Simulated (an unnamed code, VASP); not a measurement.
## Cross-check of BN between VASP and the unnamed code

Aim: how closely do two programs agree when they are given the same cell, functional and k mesh? The cell is taken from a series of runs on this material, whose earlier steps may have relaxed, scaled, displaced or heated it; both programs get it as it stands.

Method: plane waves, with VASP 6.6.1 beside it; r2SCAN, in the unnamed code.

## Step 1: Starting point

It takes space group P6_3mc (No. 186, hexagonal). Conventional cell: a = 2.550 Å, b = 2.550 Å, c = 4.164 Å, α = 90.00°, β = 90.00°, γ = 120.00°. Nearest to N lie 4 B at 1.56 Å. B has 4 N at 1.56 Å nearest. Farther neighbours and most contacts between anions are not listed.

## Step 2: VASP: relaxation of cell and atoms, r2SCAN, pair 1

The relaxed volume is the usual yardstick between codes: in a stiff, nearly cubic crystal its relative difference is about their pressure difference at one cell divided by the bulk modulus.

Lines of VASP's logs that name or quote its potential files are left out.

The input, INCAR:

```
SYSTEM = BN
PREC = Accurate
ENCUT = 660
EDIFF = 1E-07
NELM = 120
ISMEAR = -1
SIGMA = 0.02
LREAL = .FALSE.
ALGO = Normal
METAGGA = R2SCAN
LASPH = .TRUE.
NBANDS = 14
LORBIT = 11
LWAVE = .FALSE.
LCHARG = .FALSE.
ISIF = 3
IBRION = 2
NSW = 80
EDIFFG = -0.005
GGA_COMPAT = .FALSE.
NELMIN = 4
EFERMI = MIDGAP
LMIXTAU = .TRUE.
KPAR = 2
```

The input, POSCAR:

```
BN
1.0
    2.5500000000      0.0000000000      0.0000000000
   -1.2750000000      2.2083647800      0.0000000000
    0.0000000000      0.0000000000      4.1641325600
N B
2 2
Direct
    0.3333333300      0.6666666700      0.3750000000
    0.6666666700      0.3333333300      0.8750000000
    0.3333333300      0.6666666700      0.0000000000
    0.6666666700      0.3333333300      0.5000000000
```

The input, KPOINTS:

```
Automatic mesh
0
Gamma
15 15 8
0 0 0
```

Potentials, in the order of the species: N and B (PBE family, release 64).

Started as:

```sh
mpirun -np 2 vasp_std
```

Numbers of over 12 decimals in the logs are rounded to 6 here.

The program printed:

```text
[banner, memory and clock lines left out]
running    2 mpi-ranks, on    1 nodes
 distrk:  each k-point on    1 cores,    2 groups
 distr:  one band on    1 cores,    1 groups

 POSCAR found type information on POSCAR N B
 POSCAR found :  2 types and       4 ions
|                                                                             |
|               ----> ADVICE to this user running VASP <----                  |
|                                                                             |
|     You enforced a specific xc type in the INCAR file but a different       |
|     [... a line on the potential file left out ...]
|     I HOPE YOU KNOW WHAT YOU ARE DOING!                                     |
|                                                                             |

 LDA part: xc-table for (None), standard interpolation
 POSCAR, INCAR and KPOINTS ok, starting setup
 FFT: planning ... GRIDC
 FFT: planning ... GRID_SOFT
 FFT: planning ... GRID
 WAVECAR not read
 entering main loop
       N       E                     dE             d eps       ncg     rms          rms(c)
DAV:   1     0.565511284806E+02    0.56551E+02   -0.10222E+04  3788   0.140E+03
DAV:   2    -0.410993339577E+02   -0.97650E+02   -0.90161E+02  5066   0.325E+02
DAV:   3    -0.447626290376E+02   -0.36633E+01   -0.36442E+01  5346   0.601E+01
DAV:   4    -0.447837533034E+02   -0.21124E-01   -0.21118E-01  4014   0.494E+00
DAV:   5    -0.447839540682E+02   -0.20076E-03   -0.20074E-03  5246   0.427E-01    0.941E+00
DAV:   6    -0.381201174355E+02    0.66638E+01   -0.26001E+00  4950   0.144E+01    0.534E+00
DAV:   7    -0.382366463937E+02   -0.11653E+00   -0.87928E-01  4524   0.922E+00    0.250E+00
DAV:   8    -0.394472777889E+02   -0.12106E+01   -0.82136E-01  4068   0.901E+00    0.162E+00
DAV:   9    -0.380654714376E+02    0.13818E+01   -0.36418E-01  3816   0.724E+00    0.389E-01
DAV:  10    -0.382544600893E+02   -0.18899E+00   -0.69711E-02  3888   0.281E+00    0.164E-01
DAV:  11    -0.382581490166E+02   -0.36889E-02   -0.59558E-03  4146   0.989E-01    0.146E-01
DAV:  12    -0.382586601090E+02   -0.51109E-03   -0.27996E-03  4884   0.578E-01    0.104E-01
DAV:  13    -0.382619390332E+02   -0.32789E-02   -0.10713E-03  4002   0.387E-01    0.433E-02
DAV:  14    -0.382621073873E+02   -0.16835E-03   -0.12167E-04  4908   0.126E-01    0.541E-03
DAV:  15    -0.382621075850E+02   -0.19767E-06   -0.55383E-06  4512   0.275E-02    0.446E-03
DAV:  16    -0.382621110843E+02   -0.34993E-05   -0.46352E-07  4536   0.947E-03    0.344E-03
DAV:  17    -0.382621138675E+02   -0.27832E-05   -0.13770E-06  4092   0.128E-02    0.213E-03
DAV:  18    -0.382621147190E+02   -0.85149E-06   -0.18257E-07  4006   0.473E-03    0.669E-04
DAV:  19    -0.382621145958E+02    0.12318E-06   -0.12186E-08  2262   0.150E-03    0.189E-04
DAV:  20    -0.382621147709E+02   -0.17503E-06   -0.54241E-09  2154   0.797E-04    0.107E-04
DAV:  21    -0.382621146604E+02    0.11047E-06   -0.15127E-09  2100   0.544E-04    0.405E-05
DAV:  22    -0.382621147494E+02   -0.88967E-07   -0.18637E-10  2106   0.144E-04
   1 F= -.38262115E+02 E0= -.38262115E+02  d E =-.382621E+02
[...]
2 F= -.38264495E+02 E0= -.38264495E+02  d E =-.238033E-02
[...]
3 F= -.38272516E+02 E0= -.38272516E+02  d E =-.104009E-01
[...]
4 F= -.38272514E+02 E0= -.38272514E+02  d E =-.103990E-01
[...]
5 F= -.38272541E+02 E0= -.38272541E+02  d E =-.275069E-04
[...]
6 F= -.38272581E+02 E0= -.38272581E+02  d E =-.674252E-04
[...]
7 F= -.38272581E+02 E0= -.38272581E+02  d E =-.674076E-04
 curvature:  -0.25 expect dE=-0.232E-05 dE for cont linesearch -0.217E-08
 trial: gam= 0.01042 g(F)=  0.723E-06 g(S)=  0.852E-05 ort = 0.150E-05 (trialstep = 0.824E+00)
 search vector abs. value=  0.931E-05
 bond charge predicted
       N       E                     dE             d eps       ncg     rms          rms(c)
DAV:   1    -0.382725861239E+02   -0.49870E-05   -0.24512E-04  4182   0.142E-01    0.123E-02
DAV:   2    -0.382725835669E+02    0.25570E-05   -0.54490E-06  5100   0.233E-02    0.654E-03
DAV:   3    -0.382725823773E+02    0.11896E-05   -0.15839E-06  4518   0.117E-02    0.164E-03
DAV:   4    -0.382725829129E+02   -0.53558E-06   -0.27334E-07  4396   0.604E-03    0.543E-04
DAV:   5    -0.382725821867E+02    0.72617E-06   -0.17074E-07  2742   0.516E-03    0.245E-04
DAV:   6    -0.382725825397E+02   -0.35298E-06   -0.23406E-08  1944   0.200E-03    0.131E-04
DAV:   7    -0.382725824431E+02    0.96652E-07   -0.27382E-09  1914   0.630E-04
   8 F= -.38272582E+02 E0= -.38272582E+02  d E =-.129507E-05
 trial-energy change:   -0.000001  1 .order   -0.000002   -0.000008    0.000004
 step:   0.5200(harm=  0.5200)  dis= 0.00005  next Energy=   -38.272584 (dE=-0.241E-05)
 reached required accuracy - stopping structural energy minimisation
```

From OUTCAR (step 2):

```text
ion  position               nearest neighbor table
   1  0.333  0.667  0.375-   4 1.56   4 1.56   3 1.56   4 1.56
   2  0.667  0.333  0.875-   3 1.56   3 1.56   4 1.56   3 1.56
   3  0.333  0.667  0.000-   2 1.56   2 1.56   1 1.56   2 1.56
   4  0.667  0.333  0.500-   1 1.56   1 1.56   2 1.56   1 1.56

  LATTYP: Found a hexagonal cell.
 ALAT       =     2.5500000000
 C/A-ratio  =     1.6329931608

 Subroutine GETGRP returns: Found 12 space group operations
 (whereof  6 operations were pure point group operations)

The static configuration has the point symmetry C_3v.
 The point group associated with its full space group is C_6v.

 Found    135 irreducible k-points:

   k-points           NKPTS =    135   k-points in BZ     NKDIM =    135   number of bands    NBANDS=     14

   dimension x,y,z NGX =    24 NGY =   24 NGZ =   36
   dimension x,y,z NGXF=    48 NGYF=   48 NGZF=   72

   ENCUT  =  660.0 eV  48.51 Ry    6.96 a.u.   5.34  5.34  8.72*2*pi/ulx,y,z

   NELECT =      16.0000    total number of electrons

 k-points in reciprocal lattice and weights: Automatic mesh
   0.00000000  0.00000000  0.00000000       0.001
   0.06666667 -0.00000000  0.00000000       0.003
   0.13333333  0.00000000  0.00000000       0.003
   0.20000000  0.00000000  0.00000000       0.003
   0.26666667  0.00000000  0.00000000       0.003
   0.33333333 -0.00000000  0.00000000       0.003
   0.40000000  0.00000000  0.00000000       0.003
   0.46666667  0.00000000  0.00000000       0.003
   0.06666667  0.06666667  0.00000000       0.003
[...]
0.33333333  0.26666667  0.50000000       0.007
   0.33333333  0.33333333  0.50000000       0.001

 average (electrostatic) potential at core
       1 -63.2800       2 -63.2800       3 -25.9927       4 -25.9927

 E-fermi :  10.2483

 k-point     1 :       0.0000    0.0000    0.0000
  band No.  band energies     occupation
    ...
      4       5.1845      2.00000
      5       5.1845      2.00000
      6       7.1160      2.00000
      7       7.3875      2.00000
      8       7.3875      2.00000
      9      16.4501      0.00000
     10      16.4501      0.00000
     11      16.6783      0.00000
     12      17.5677      0.00000
     13      18.8919      0.00000
    ...

 k-point     2 :       0.0667   -0.0000    0.0000
  band No.  band energies     occupation
    ...
      4       4.7105      2.00000
      5       4.9922      2.00000
      6       6.9820      2.00000
      7       7.0295      2.00000
      8       7.2830      2.00000
      9      16.2659      0.00000
     10      16.6569      0.00000
     11      16.8704      0.00000
     12      17.9093      0.00000
     13      19.2524      0.00000
    ...

 k-point     3 :       0.1333    0.0000    0.0000
  band No.  band energies     occupation
    ...
      4       3.4923      2.00000
      5       4.5039      2.00000
      6       5.9622      2.00000
      7       6.7224      2.00000
      8       6.9834      2.00000
      9      15.9395      0.00000
     10      17.1747      0.00000
     11      17.1931      0.00000
     12      18.7454      0.00000
     13      19.7406      0.00000
    ...

  Total        0.0000677      0.0000677     -0.0148830      0.0000000      0.0000000      0.0000000
  in kB        0.0045851      0.0045851     -1.0079913      0.0000000      0.0000000      0.0000000
  external PRESSURE =      -0.3329404 kB  Pullay stress =       0.0000000 kB

  energy-cutoff  :      660.00
  volume of cell :       23.66
      direct lattice vectors                 reciprocal lattice vectors
     2.546511145  0.000000000  0.000000000     0.392694138  0.226722067  0.000000000
    -1.273255572  2.205343343  0.000000000     0.000000000  0.453444133 -0.000000000
    -0.000000000  0.000000000  4.212325321    -0.000000000 -0.000000000  0.237398568

 POSITION                                       TOTAL-FORCE (eV/Angst)
 -----------------------------------------------------------------------------------
     -0.00000      1.47023      1.57873        -0.000000     -0.000000      0.001774
      1.27326      0.73511      3.68489         0.000000      0.000000      0.001774
     -0.00000      1.47023      0.00090         0.000000     -0.000000     -0.001774
      1.27326      0.73511      2.10706        -0.000000      0.000000     -0.001774
 -----------------------------------------------------------------------------------
    total drift:                                0.000001     -0.000000      0.000711

  FREE ENERGIE OF THE ION-ELECTRON SYSTEM (eV)
  ---------------------------------------------------
  free  energy   TOTEN  =       -38.2725824431 eV

  energy  without entropy=      -38.2725824431  energy(sigma->0) =      -38.27258244

 reached required accuracy - stopping structural energy minimisation

 total charge
# of ion       s       p       d       tot
------------------------------------------
    1        1.226   2.785   0.000   4.011
    2        1.226   2.785   0.000   4.011
    3        0.679   1.334   0.000   2.013
    4        0.679   1.334   0.000   2.013
--------------------------------------------------
tot          3.811   8.237   0.000  12.048

[... 3 further parts left out ...]
```

## Step 3: unnamed code: relaxation of cell and atoms, r2SCAN, pair 1

The unnamed code runs on its PAW soft_1 files.

The same cell, functional, mesh and smearing now go to the unnamed code.

The input, input.yaml:

```yaml
crystal:
  lattice:
    - [2.55, 0.0, 0.0]
    - [-1.275, 2.20836478, 0.0]
    - [0.0, 0.0, 4.16413256]
  atoms:
    - { symbol: "N", position: [0.33333333, 0.66666667, 0.375] }
    - { symbol: "N", position: [0.66666667, 0.33333333, 0.875] }
    - { symbol: B, position: [0.33333333, 0.66666667, 0.0] }
    - { symbol: B, position: [0.66666667, 0.33333333, 0.5] }
kpoints:
  mp_grid: { grid: [15, 15, 8] }
scf:
  occupations: { method: fermi_dirac, width: 0.02 }
hamiltonian:
  xc: r2scan
  pseudopotentials: { kind: paw, paw: { folder: soft_1 } }
basis:
  ecutwfc: 600
output:
  forces: true
  stress: true
  write_density: true
  write_potential: true
  elf: true
  volumetric_format: npy
relax:
  f_tol: 0.005
  max_steps: 70
  cell: { stress_tol: 0.02, p_target: 0 }
```

Started as:

```sh
dft run input.yaml --threads 4 --pin off --max-ram 10240MiB --backend cpu --events-out ev --progress --plain --runs-dir out
```

The program printed:

```text
Engine: dft, aarch64-unknown-linux-gnu
Pseudopotentials: kind: paw
Pseudopotential: N, paw, valence charge 5, recommended cutoff 500 eV (meta_gga), soft_1/N.paw
Pseudopotential: B, paw, valence charge 3, recommended cutoff 500 eV (meta_gga), soft_1/B.paw
Functional definition: r2SCAN
  parameter k0 = 0.174
  parameter k1 = 0.065
  parameter a1 = 4.9479
  exchange = r2scan_x(k0 = k0, k1 = k1, a1 = a1)
  correlation = r2scan_c
Crystal: 4 atoms, lattice volume = 23.450 Å³
Basis set: ecut = 600 eV, 785 PW (Γ), exchange–correlation on 96×96×144 points (64 copies of the dense FFT grid, shifted against one another)
Bands: 12, of which v1, the nominal top of the filled ones, is band 8 counted from 1 (7 counted from 0)
Symmetry: 12 space group operations
Space group: P63mc (ITA 186), of the structure as read, at distance tolerance 2.9e-5 Å
k-points: 135 of 1800 (time reversal used)
Non-local potential: N, projectors of the file, l = 0: 2, l = 1: 2, l = 2: 1
Non-local potential: B, projectors of the file, l = 0: 2, l = 1: 2, l = 2: 1
PAW form: soft (Blöchl's): semilocal exchange-correlation on the pseudo side does not see the compensation charge
PAW frozen core: N, regenerated for the run's functional (the file was generated under x = pbe(κ = 0.804, μ = 0.219515), c = pbe(β = 0.066725))
PAW frozen core: B, regenerated for the run's functional (the file was generated under x = pbe(κ = 0.804, μ = 0.219515), c = pbe(β = 0.066725))
PAW one-centre angular grid: N, 302 points (default); XC on 160 Gauss nodes
PAW one-centre angular grid: B, 302 points (default); XC on 223 of its mesh's 2233 points in the sphere
Initial density: superposition of atomic densities (chi_scale 0.1, normalization cell, long waves kept (reshape's long-wave potential 0.00 eV rms))
Initial wavefunctions: pseudopotential atomic-orbital guess
Functional: x = r2scan, c = r2scan; τ floored in thin density (d = 2e-4 eV/Å³)
SCF iter   1: F=—  HF=-1088.460742 eV  |F-HF|=—  |Δ(HF+E_count)|=         —  Δρ=1.47e-1  dr2=4.08e0  dr2_τ=9.96e-1  ethr=3.10e-3  ⟨swp⟩=5.0  Hψ=9102  notcnv=0
preconditioner: auto → none  [insulator: Δε(μ)=7.020 eV  Ē_g=19.383 eV  σ=0.020 eV  W_gap=1.00  n_scr=2 (ndim 8)  ℏωp=30.7 eV  f_vac=0.000  D(μ)=0.00/eV (n_scr^D=0)  ε∞_Penn≈3.5]
SCF iter   2: F=—  HF=-1087.866369 eV  |F-HF|=—  |Δ(HF+E_count)|=   5.94e-1  Δρ=6.13e-2  dr2=4.35e-1  dr2_τ=1.17e-1  ethr=3.10e-3  ⟨swp⟩=2.9  Hψ=4698  notcnv=0
SCF iter   3: F=—  HF=-1087.923276 eV  |F-HF|=—  |Δ(HF+E_count)|=   5.69e-2  Δρ=2.52e-2  dr2=7.86e-2  dr2_τ=5.68e-3  ethr=2.72e-3  ⟨swp⟩=3.0  Hψ=2963  notcnv=0
SCF iter   4: F=—  HF=-1087.936445 eV  |F-HF|=—  |Δ(HF+E_count)|=   1.32e-2  Δρ=1.89e-3  dr2=3.28e-4  dr2_τ=5.41e-5  ethr=4.91e-4  ⟨swp⟩=3.0  Hψ=3242  notcnv=0
SCF iter   5: F=—  HF=-1087.936657 eV  |F-HF|=—  |Δ(HF+E_count)|=   2.12e-4  Δρ=2.61e-4  dr2=6.73e-6  dr2_τ=6.59e-7  ethr=2.05e-6  ⟨swp⟩=2.1  Hψ=2936  notcnv=0
SCF iter   6: F=—  HF=-1087.936664 eV  |F-HF|=—  |Δ(HF+E_count)|=   6.51e-6  Δρ=2.42e-5  dr2=5.39e-8  dr2_τ=5.37e-9  ethr=6.25e-10  ⟨swp⟩=6.5  Hψ=10237  notcnv=0
SCF iter   7: F=-1087.936664 eV  HF=-1087.936664 eV  |F-HF|=1.98e-10  |Δ(HF+E_count)|=   6.73e-8  Δρ=2.02e-6  dr2=5.58e-10  dr2_τ=5.14e-11  ethr=3.37e-10  ⟨swp⟩=5.2  Hψ=9000  notcnv=0
SCF 1 converged in 7 iterations: F = -1087.936664 eV  dr2 = 5.58e-10
  greatest PAW one-centre occupation: 0.801 electrons in one spin orbital (limit 2), on the N atom at site 1 (counted from 0), in its partial waves of l = 0
relax step   1: F+E_penalty+E_count = -1087.93666397 eV  Δ(F+E_penalty+E_count) = +0.000e0 eV  max|allowed force component| = 3.764e-2 eV/Å  Δτ_max = 0.0000 Å  P = +2.056 GPa  Ω = 23.450 Å³  (7 SCF iters, dr2 threshold 1.00e-7 eV, accepted)
[...]
relax step   2: F+E_penalty+E_count = -1087.94370743 eV  Δ(F+E_penalty+E_count) = -7.043e-3 eV  max|allowed force component| = 1.933e-1 eV/Å  Δτ_max = 0.0048 Å  P = +0.755 GPa  Ω = 23.514 Å³  energy of the carried Pulay correction = -3.504e-5 eV  (4 SCF iters, dr2 threshold 4.00e-7 eV, accepted)
[...]
relax step   3: F+E_penalty+E_count = -1087.94499045 eV  Δ(F+E_penalty+E_count) = -1.283e-3 eV  max|allowed force component| = 1.024e-1 eV/Å  Δτ_max = 0.0019 Å  P = +0.507 GPa  Ω = 23.532 Å³  energy of the carried Pulay correction = -4.477e-5 eV  (3 SCF iters, dr2 threshold 4.00e-7 eV, accepted)
[...]
relax step   4: F+E_penalty+E_count = -1087.94554812 eV  Δ(F+E_penalty+E_count) = -5.577e-4 eV  max|allowed force component| = 9.791e-4 eV/Å  Δτ_max = 0.0021 Å  P = -0.011 GPa  Ω = 23.565 Å³  energy of the carried Pulay correction = -6.262e-5 eV  (4 SCF iters, dr2 threshold 4.00e-7 eV, accepted)
[...]
relax step   5: F+E_penalty+E_count = -1087.94561402 eV  Δ(F+E_penalty+E_count) = -6.590e-5 eV  max|allowed force component| = 1.034e-3 eV/Å  Δτ_max = 0.0000 Å  P = -0.010 GPa  Ω = 23.565 Å³  stress off target by 1.67e-2 GPa  SCF on the basis re-selected at this cell (its energy is not comparable with the rows above)  (5 SCF iters)
basis re-selected at this cell: Δ(F+E_penalty+E_count) = -6.590e-5 eV, ΔP = +0.002 GPa vs the last step (what re-selecting the basis moved, of the pressure what is left beyond the Pulay correction that the steps carried, after the strain that the cell walked since its last selection, with what the two solves' SCF thresholds leave and, on support functions, any second-order correction that the steps lacked; it is no m [...]
SCF converged after 5 iterations
Free energy (F): -1087.945614 eV
Harris-Foulkes:  -1087.945614 eV  (|F-HF|=4.77e-12)
Internal energy: -1087.945614 eV  (E = F + TS)
E sigma→0 (E₀):  -1087.945614 eV
Fermi energy:    14.071755 eV
--- Per-component energies (eV) ---
  E_band       = 44.154512
  E_kinetic    = 368.374112
  E_local      = -319.201208  (includes V_loc(G=0)·N_el)
  E_nonlocal   = 83.228822
  E_hartree    = 99.873531
  E_xc         = -184.008926
  E_vxc        = -253.328586  (∫ρ·V_xc dr)
  E_paw        = -419.662462  (= ΣΔE_a)
  E_vpaw       = -48.481901  (= ΣTr[D̂ρ^β])
  E_aug_tail   = 0.000042  (compensation charges beyond the density's cutoff)
  E_vtau       = 13.816170  (kinetic-family band-sum trace: ∫τ·v_τ [+ j·A + Jᵃ·Aᵃ] dr)
  E_ewald      = -716.453510
  E_core_change = -0.096014  (= ΣΔE_core)
  E_smearing   = -0.000000  (= −TS)
  E_closure    = 0.000000  (closes the sum)
  Σ components = -1087.945614   (vs F -1087.945614, Δ=0.00e0)
--- Forces (eV/Å), atoms counted from 1 ---
  atom   1  N     -0.00000000    -0.00000000     0.00102039
  atom   2  N     -0.00000000    -0.00000000     0.00102039
  atom   3  B     -0.00000000    -0.00000000    -0.00104661
  atom   4  B     -0.00000000     0.00000000    -0.00104661
  max |Σ_I F_I| component: 5.24e-5 eV/Å
--- Stress (GPa, compression-positive) ---
       -0.016668      -0.000000       0.000000
        0.000000      -0.016668       0.000000
        0.000000       0.000000       0.004475
  P = ⅓ Tr σ = -0.0096 GPa (-0.096 kbar)
--- Band table (eV; the first three rows and the last of 135) ---
  k-point 0: bands = [... 4 lower, 8.9902, 10.9288, 11.1997, 11.1997, 20.3088, 20.3088, 20.5315, 21.4034]
  k-point 1: bands = [... 4 lower, 9.0596, 10.3811, 11.0950, 11.0950, 20.4249, 20.4249, 20.7899, 21.4065]
  k-point 2: bands = [... 4 lower, 9.2620, 9.2620, 10.8093, 10.8093, 20.7590, 20.7590, 21.2195, 21.4165]
  k-point 134: bands = [... 4 lower, 3.2131, 3.2131, 8.0450, 8.0450, 21.2402, 21.2402, 22.1674, 22.1674]
--- Relaxed structure (4 steps of the walk, 4 accepted, 1 SCFs on fresh bases) ---
  F+E_penalty+E_count = -1087.94561402 eV   max|allowed force component| = 1.034e-3 eV/Å   (the final SCF, on the basis selected at the relaxed cell)
  cell:  # Å, volume = 23.5651 Å³
    - [2.543297, 0, 2.8772247061646853e-18]
    - [-1.271649, 2.202560, -1.4386123530823428e-18]
    - [4.698488266834597e-18, 0, 4.206720]
  atoms:
    - { symbol: N, position: [0.333333, 0.666667, 0.374798] }
    - { symbol: N, position: [0.666667, 0.333333, 0.874798] }
    - { symbol: B, position: [0.333333, 0.666667, 0.000202045] }
    - { symbol: B, position: [0.666667, 0.333333, 0.500202] }
```

Together with a second run for the bands and any earlier pass of the relaxation (not shown), it took 17 s on 4 threads of Arm Neoverse V2, shared host.

## Step 4: Side by side

Known differences besides the potentials themselves: VASP keeps PBE cores, the unnamed code makes them for the functional; the cutoff is 600 eV in the unnamed code and 660 eV in VASP; the unnamed code adds a Pulay correction to the stress that steers its cell, VASP none. Total energies have different zeros and are not compared.

Compared:

```tsv
quantity	unnamed code	VASP	difference
volume (Å³)	23.57	23.66	-0.38 %
edge a after relaxation, in the typed setting (Å)	2.543	2.546	-0.13 %
edge c after relaxation, in the typed setting (Å)	4.207	4.212	-0.13 %
```

[end of part 1 of 2]

[Lines on the potential files, build, host, timing and source positions are cut from VASP's logs without a mark.]

[Logs are printed without paths, hosts, clocks, repeated set-up lines and the standing remarks that a program may print on its own settings, such as how far it seeks lower states.]

[Hosts, paths, dates, database ids (printed as entryN), source tags and the programs' standing remarks are cut or masked in the printed files.]

[VASP runs that did not converge can be left out without a line of their own.]
